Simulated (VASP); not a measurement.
Method: PBE GGA, VASP's PBE PAW potentials (set 64) (plane waves; VASP).

VASP input:

File KPOINTS:
```
Automatic mesh
0
Gamma
1 1 1
0 0 0
```

**POSCAR**
```
B atom
1
   12.0000000000     0.0000000000     0.0000000000
    0.0000000000    12.5000000000     0.0000000000
    0.0000000000     0.0000000000    13.0000000000
B
1
Direct
  0.0000000000   0.0000000000   0.0000000000
```

**INCAR**
```
# general
SYSTEM  = B atom
PREC    = Normal
ENCUT   = 520
LREAL   = .FALSE.
LASPH   = .TRUE.
ISYM    = 0

# electronic loop
EDIFF   = 1E-6
NELM    = 100
ALGO    = Normal

# smearing
ISMEAR  = 0
SIGMA   = 0.01

# functional
GGA     = PE

# spin
ISPIN   = 2
MAGMOM  = 1
NUPDOWN = 1

# output
LWAVE   = .TRUE.
LCHARG  = .FALSE.
LORBIT  = 10
```

POTCAR, in this order: B (PBE.64 set). Program: vasp_gam.

The resulting files:

OSZICAR:
```
       N       E                     dE             d eps       ncg     rms          rms(c)
DAV:   1     0.544305179417E+01    0.54431E+01   -0.30764E+02    24   0.180E+02
DAV:   2     0.200820638264E+01   -0.34348E+01   -0.34348E+01    48   0.281E+01
DAV:   3    -0.117313177600E+00   -0.21255E+01   -0.21255E+01    42   0.150E+01
DAV:   4    -0.263849126228E+00   -0.14654E+00   -0.14199E+00    24   0.355E+00
DAV:   5    -0.268853247375E+00   -0.50041E-02   -0.44187E-02    24   0.562E-01    0.434E-01
DAV:   6    -0.277709567631E+00   -0.88563E-02   -0.14943E-02    48   0.923E-01    0.172E+00
DAV:   7    -0.290859455106E+00   -0.13150E-01   -0.10550E-03    48   0.228E-01    0.301E+00
DAV:   8    -0.289200403431E+00    0.16591E-02   -0.10601E-01    36   0.319E-01    0.215E+00
DAV:   9    -0.286977312716E+00    0.22231E-02   -0.21479E-01    36   0.620E-01    0.285E+00
DAV:  10    -0.278072351564E+00    0.89050E-02   -0.62321E-02    48   0.370E-01    0.125E+00
DAV:  11    -0.278496486877E+00   -0.42414E-03   -0.19278E-03    36   0.191E-01    0.712E-01
DAV:  12    -0.281071853727E+00   -0.25754E-02   -0.15621E-02    36   0.115E-01    0.178E+00
DAV:  13    -0.278318061221E+00    0.27538E-02   -0.25508E-02    36   0.201E-01    0.110E+00
DAV:  14    -0.279257378878E+00   -0.93932E-03   -0.97993E-04    48   0.156E-01    0.107E+00
DAV:  15    -0.278612510921E+00    0.64487E-03   -0.44182E-03    24   0.967E-02    0.159E-01
DAV:  16    -0.279162339935E+00   -0.54983E-03   -0.95538E-05    24   0.919E-02    0.766E-02
DAV:  17    -0.279298104047E+00   -0.13576E-03   -0.15232E-04    24   0.285E-02    0.828E-02
DAV:  18    -0.279323797171E+00   -0.25693E-04   -0.72472E-05    24   0.189E-02    0.349E-02
DAV:  19    -0.279346005055E+00   -0.22208E-04   -0.42846E-05    24   0.141E-02    0.495E-02
DAV:  20    -0.279350282572E+00   -0.42775E-05   -0.13168E-05    24   0.133E-02    0.929E-03
DAV:  21    -0.279361386816E+00   -0.11104E-04   -0.21219E-06    24   0.112E-02    0.200E-02
DAV:  22    -0.279362776885E+00   -0.13901E-05   -0.20844E-06    36   0.742E-03    0.304E-03
DAV:  23    -0.279366021474E+00   -0.32446E-05   -0.57380E-07    36   0.452E-03    0.335E-03
DAV:  24    -0.279375536308E+00   -0.95148E-05   -0.92747E-07    24   0.297E-03    0.809E-03
DAV:  25    -0.279379591689E+00   -0.40554E-05   -0.14054E-07    24   0.214E-03    0.237E-03
DAV:  26    -0.279382228980E+00   -0.26373E-05   -0.79051E-08    24   0.120E-03    0.792E-04
DAV:  27    -0.279384270457E+00   -0.20415E-05   -0.40040E-08    24   0.916E-04    0.112E-03
DAV:  28    -0.279385537773E+00   -0.12673E-05   -0.27227E-08    24   0.690E-04    0.203E-03
DAV:  29    -0.279385995353E+00   -0.45758E-06   -0.37091E-08    36   0.417E-04
   1 F= -.27938600E+00 E0= -.27552944E+00  d E =-.771312E-02  mag=     1.0000
```

**OUTCAR**
```
------------------------ aborting loop because EDIFF is reached ----------------------------------------
  FORCE on cell =-STRESS in cart. coord.  units (eV):
  Direction    XX          YY          ZZ          XY          YZ          ZX
  --------------------------------------------------------------------------------------
  Total       -0.0016237     -0.0022684     -0.0021992      0.0000054     -0.0000074     -0.0000385
  in kB       -0.0013341     -0.0018638     -0.0018069      0.0000044     -0.0000061     -0.0000316
  external PRESSURE =      -0.0016683 kB  Pullay stress =       0.0000000 kB
  volume of cell :     1950.00
      direct lattice vectors                 reciprocal lattice vectors
    12.000000000  0.000000000  0.000000000     0.083333333  0.000000000  0.000000000
     0.000000000 12.500000000  0.000000000     0.000000000  0.080000000  0.000000000
     0.000000000  0.000000000 13.000000000     0.000000000  0.000000000  0.076923077
 POSITION                                       TOTAL-FORCE (eV/Angst)
 -----------------------------------------------------------------------------------
      0.00000      0.00000      0.00000        -0.000000      0.000000     -0.000000
 -----------------------------------------------------------------------------------
    total drift:                               -0.000000      0.000000     -0.000000
  FREE ENERGIE OF THE ION-ELECTRON SYSTEM (eV)
  ---------------------------------------------------
  free  energy   TOTEN  =        -0.2793859954 eV

  energy  without entropy=       -0.2716728797  energy(sigma->0) =       -0.27552944

 total charge

# of ion       s       p       d       tot
------------------------------------------
    1        0.945   0.402   0.000   1.347

 magnetization (x)

# of ion       s       p       d       tot
------------------------------------------
    1        0.017   0.402   0.000   0.419
```
(Selected blocks of OUTCAR.)

### OUTCAR
```
 val. band max:       -8.6489151057   @ k =   0.0000   0.0000   0.0000

 cond. band min:      -3.9606377082   @ k =   0.0000   0.0000   0.0000


 Fermi energy:        -3.9636809994

 spin component 1

 k-point     1 :       0.0000    0.0000    0.0000
  band No.  band energies     occupation
      1      -9.8502      1.00000
      2      -3.9606      0.33346
      3      -3.9606      0.33333
      4      -3.9606      0.33321
      5      -0.3794      0.00000
      6       0.5500      0.00000

 Fermi energy:        -8.5795912624

 spin component 2

 k-point     1 :       0.0000    0.0000    0.0000
  band No.  band energies     occupation
      1      -8.6489      1.00000
      2      -2.8870      0.00000
      3      -2.8868      0.00000
      4      -2.8866      0.00000
      5      -0.0859      0.00000
      6       0.8162      0.00000
```

The single p electron is spread evenly over the three p orbitals, a third in each. This is a spherically averaged atom, not the lower state with one p orbital filled, so its energy shouldn't be used as the ground-state reference for atomization or cohesive energies.

The cell is a free atom in a box.
